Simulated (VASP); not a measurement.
OSZICAR of a VASP run on MgSe (relaxed from the zinc blende structure, space group F-43m):

### OSZICAR
```
       N       E                     dE             d eps       ncg     rms          rms(c)
DAV:   1     0.837420412836E+01    0.83742E+01   -0.29916E+03   328   0.643E+02
DAV:   2    -0.214961764009E+02   -0.29870E+02   -0.29132E+02   392   0.956E+01
DAV:   3    -0.228856780308E+02   -0.13895E+01   -0.13895E+01   408   0.285E+01
DAV:   4    -0.228900334820E+02   -0.43555E-02   -0.43555E-02   464   0.187E+00
DAV:   5    -0.228900399666E+02   -0.64846E-05   -0.64846E-05   432   0.689E-02    0.330E+00
DAV:   6    -0.213865449273E+02    0.15035E+01   -0.13016E+00   320   0.686E+00    0.236E+00
DAV:   7    -0.213050251700E+02    0.81520E-01   -0.34517E-01   344   0.394E+00    0.911E-01
DAV:   8    -0.215428227800E+02   -0.23780E+00   -0.19606E-01   320   0.471E+00    0.519E-01
DAV:   9    -0.213541988025E+02    0.18862E+00   -0.30189E-02   320   0.219E+00    0.165E-01
DAV:  10    -0.213642934385E+02   -0.10095E-01   -0.12859E-03   384   0.453E-01    0.153E-01
DAV:  11    -0.213627957333E+02    0.14977E-02   -0.57379E-05   352   0.106E-01    0.153E-01
DAV:  12    -0.213800207738E+02   -0.17225E-01   -0.66028E-03   320   0.813E-01    0.122E-01
DAV:  13    -0.213805937316E+02   -0.57296E-03   -0.15536E-03   336   0.449E-01    0.832E-02
DAV:  14    -0.213805567843E+02    0.36947E-04   -0.80888E-06   448   0.328E-02    0.793E-02
DAV:  15    -0.213806682112E+02   -0.11143E-03   -0.15360E-04   336   0.141E-01    0.560E-02
DAV:  16    -0.213810377422E+02   -0.36953E-03   -0.31963E-04   328   0.235E-01    0.367E-02
DAV:  17    -0.213811032361E+02   -0.65494E-04   -0.12718E-05   432   0.430E-02    0.308E-02
DAV:  18    -0.213810880178E+02    0.15218E-04   -0.11456E-05   336   0.303E-02    0.236E-02
DAV:  19    -0.213810975993E+02   -0.95815E-05   -0.79369E-06   336   0.263E-02    0.164E-02
DAV:  20    -0.213810967159E+02    0.88335E-06   -0.84150E-06   336   0.324E-02
   1 F= -.21381097E+02 E0= -.21381097E+02  d E =-.213811E+02
       N       E                     dE             d eps       ncg     rms          rms(c)
DAV:   1    -0.214532631694E+02   -0.72166E-01   -0.14179E+00   328   0.746E+00    0.149E+00
DAV:   2    -0.214026223727E+02    0.50641E-01   -0.13124E-01   344   0.204E+00    0.540E-01
DAV:   3    -0.213964524424E+02    0.61699E-02   -0.44260E-02   320   0.125E+00    0.386E-01
DAV:   4    -0.213967490542E+02   -0.29661E-03   -0.41396E-04   432   0.240E-01    0.324E-01
DAV:   5    -0.213964181066E+02    0.33095E-03   -0.18249E-03   320   0.496E-01    0.454E-02
DAV:   6    -0.213966696921E+02   -0.25159E-03   -0.17540E-03   320   0.509E-01    0.184E-02
DAV:   7    -0.213966851261E+02   -0.15434E-04   -0.25288E-05   352   0.574E-02    0.150E-02
DAV:   8    -0.213967031859E+02   -0.18060E-04   -0.45831E-06   328   0.245E-02    0.402E-03
DAV:   9    -0.213966746103E+02    0.28576E-04   -0.27470E-05   320   0.610E-02    0.354E-03
DAV:  10    -0.213966798548E+02   -0.52445E-05   -0.27813E-07   336   0.605E-03    0.341E-03
DAV:  11    -0.213966753567E+02    0.44981E-05   -0.30202E-07   184   0.493E-03    0.241E-03
DAV:  12    -0.213966901941E+02   -0.14837E-04   -0.10798E-06   168   0.819E-03    0.359E-03
DAV:  13    -0.213966853774E+02    0.48167E-05   -0.12662E-07   160   0.389E-03    0.298E-03
DAV:  14    -0.213966907626E+02   -0.53853E-05   -0.33290E-08   160   0.276E-03    0.198E-03
DAV:  15    -0.213966908674E+02   -0.10474E-06   -0.41993E-08   160   0.137E-03
   2 F= -.21396691E+02 E0= -.21396691E+02  d E =-.155942E-01
       N       E                     dE             d eps       ncg     rms          rms(c)
DAV:   1    -0.213985092451E+02   -0.18185E-02   -0.33112E-02   320   0.112E+00    0.219E-01
DAV:   2    -0.213973410042E+02    0.11682E-02   -0.31386E-03   344   0.319E-01    0.819E-02
DAV:   3    -0.213972420464E+02    0.98958E-04   -0.10240E-03   320   0.193E-01    0.540E-02
DAV:   4    -0.213972198496E+02    0.22197E-04   -0.93384E-06   432   0.363E-02    0.462E-02
DAV:   5    -0.213972615172E+02   -0.41668E-04   -0.40648E-05   320   0.804E-02    0.707E-03
DAV:   6    -0.213972007112E+02    0.60806E-04   -0.40005E-05   320   0.827E-02    0.288E-03
DAV:   7    -0.213972079572E+02   -0.72459E-05   -0.41970E-07   336   0.735E-03    0.246E-03
DAV:   8    -0.213972025777E+02    0.53794E-05   -0.14585E-07   160   0.393E-03    0.641E-04
DAV:   9    -0.213972148494E+02   -0.12272E-04   -0.82469E-07   320   0.103E-02    0.699E-04
DAV:  10    -0.213972136912E+02    0.11582E-05   -0.94173E-09   160   0.118E-03    0.660E-04
DAV:  11    -0.213972145464E+02   -0.85517E-06   -0.58137E-09   160   0.691E-04
   3 F= -.21397215E+02 E0= -.21397215E+02  d E =-.161178E-01
```

Q: Which electronic solver shows in the log?

A: It is blocked Davidson (ALGO = Normal, or the opening steps of other solvers). The INCAR had ALGO = Normal.

Q: Can the final energy be trusted as converged?

A: The calculation finished and met its thresholds. It stopped with EDIFF = 1E-6, NELM = 100, NSW = 60 and EDIFFG = -0.01 after 3 ionic steps (r2SCAN meta-GGA, plane waves, VASP's PBE PAW potentials (set 64)). Energy and stress use the plane-wave basis of the starting cell.

The structure was generated: MgSe was put into the zinc blende type (F-43m), which need not be its known phase. This run relaxes it. Symmetry was kept, so distortions that lower it aren't found.
